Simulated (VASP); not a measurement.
OSZICAR of a VASP run on SmCl2 (space group P4_2/mnm):

OSZICAR:
```
       N       E                     dE             d eps       ncg     rms          rms(c)
DAV:   1     0.547898105427E+03    0.54790E+03   -0.17095E+04  2192   0.190E+03
DAV:   2     0.107470772999E+03   -0.44043E+03   -0.38702E+03  2464   0.350E+02
DAV:   3    -0.203865901619E+02   -0.12786E+03   -0.12242E+03  2518   0.166E+02
DAV:   4    -0.355454888508E+02   -0.15159E+02   -0.14981E+02  3183   0.571E+01
DAV:   5    -0.367770081248E+02   -0.12315E+01   -0.12129E+01  3391   0.173E+01    0.503E+01
DAV:   6    -0.427080173408E+02   -0.59310E+01   -0.45489E+00  2764   0.158E+01    0.286E+01
DAV:   7    -0.408966350030E+02    0.18114E+01   -0.92858E+00  2938   0.229E+01    0.197E+01
DAV:   8    -0.407999083088E+02    0.96727E-01   -0.76846E+00  2839   0.271E+01    0.170E+01
DAV:   9    -0.405663466612E+02    0.23356E+00   -0.77934E-01  3220   0.854E+00    0.887E+00
DAV:  10    -0.403865826583E+02    0.17976E+00   -0.52398E-01  3137   0.606E+00    0.572E+00
DAV:  11    -0.403863269830E+02    0.25568E-03   -0.95395E-02  3667   0.174E+00    0.478E+00
DAV:  12    -0.403858333489E+02    0.49363E-03   -0.15091E-02  3691   0.637E-01    0.386E+00
DAV:  13    -0.403875545928E+02   -0.17212E-02   -0.32003E-03  3624   0.338E-01    0.339E+00
DAV:  14    -0.403900890796E+02   -0.25345E-02   -0.99644E-03  3228   0.832E-01    0.175E+00
DAV:  15    -0.403908024358E+02   -0.71336E-03   -0.52529E-03  3301   0.537E-01    0.801E-01
DAV:  16    -0.403909798701E+02   -0.17743E-03   -0.11382E-03  3551   0.226E-01    0.650E-01
DAV:  17    -0.403912954440E+02   -0.31557E-03   -0.39257E-04  3574   0.183E-01    0.538E-01
DAV:  18    -0.403913669566E+02   -0.71513E-04   -0.31234E-04  3197   0.185E-01    0.283E-01
DAV:  19    -0.403914305610E+02   -0.63604E-04   -0.16901E-04  3501   0.118E-01    0.176E-01
DAV:  20    -0.403914269855E+02    0.35756E-05   -0.89555E-05  3533   0.918E-02    0.152E-01
DAV:  21    -0.403914298023E+02   -0.28168E-05   -0.22005E-05  3152   0.304E-02    0.128E-01
DAV:  22    -0.403914327537E+02   -0.29515E-05   -0.24931E-06  2125   0.115E-02    0.950E-02
DAV:  23    -0.403914379913E+02   -0.52376E-05   -0.90692E-06  2622   0.282E-02    0.205E-02
DAV:  24    -0.403914391775E+02   -0.11862E-05   -0.17717E-06  1810   0.151E-02    0.155E-02
DAV:  25    -0.403914395818E+02   -0.40427E-06   -0.73660E-07  1608   0.884E-03
   1 F= -.40391440E+02 E0= -.39993162E+02  d E =-.796556E+00  mag=    11.9972
```

Problem. Which electronic solver shows in the log?

Solution. It is blocked Davidson (ALGO = Normal, or the opening steps of other solvers). The INCAR had ALGO = Normal.

Problem. How was spin treated?

Solution. Collinear spin (ISPIN = 2): the summary line carries one mag value, 12.00 μB in the cell.

Problem. Can the final energy be trusted as converged?

Solution. The electronic loop converged, but the energy still hangs on the smearing: with Fermi–Dirac smearing of 0.136 eV, the entropy term (d E in the last line) is -0.80 eV per cell. No Hubbard U was set on samarium's open 4f shell, which a plain GGA describes poorly. The run stopped with EDIFF = 1E-6, NELM = 100 (PBEsol GGA, plane waves, VASP's PBE PAW potentials (set 64)).  The run has a spin-polarised start. Other spin orders were not tried in this run.

The structure comes from a computed database's SmCl2 entry; how it stands against other phases isn't given here. The cell was not relaxed at this level: it is the database's cell with the lattice scaled by 0.98, so its volume is 5.9 % smaller, and it was held fixed in the run. The k-mesh is coarse (spacing up to 0.31 per Å, 2π included), so the numbers may not be converged in it.
